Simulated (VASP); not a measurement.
A 63-atom supercell of ZnS (zinc blende) holds S vacancy in charge state +1. It is relaxed twice, with the total moment held at 1 and at 3 μB. Method: PBE GGA, VASP's PBE PAW potentials (set 64) (plane waves; VASP). Settings: PREC = Normal, LREAL = Auto, ISYM = 0, NELECT = 569.0, EDIFF = 1E-5, 400 eV cut-off, 1×1×1 Γ-centred mesh, Gaussian smearing of 0.050 eV, potentials Zn S.

The cell is charged, with a uniform compensating background. The supercell is sampled at Γ alone, which is coarse: total energies, pressure and levels can be off, energies of defects by several tenths of an eV.

Question: Which spin state lies lower, and by how much?

Answer: The state with 1 μB lies lower, by 2.34 eV.

The cell is a supercell with a defect, built from ZnS (zinc blende).
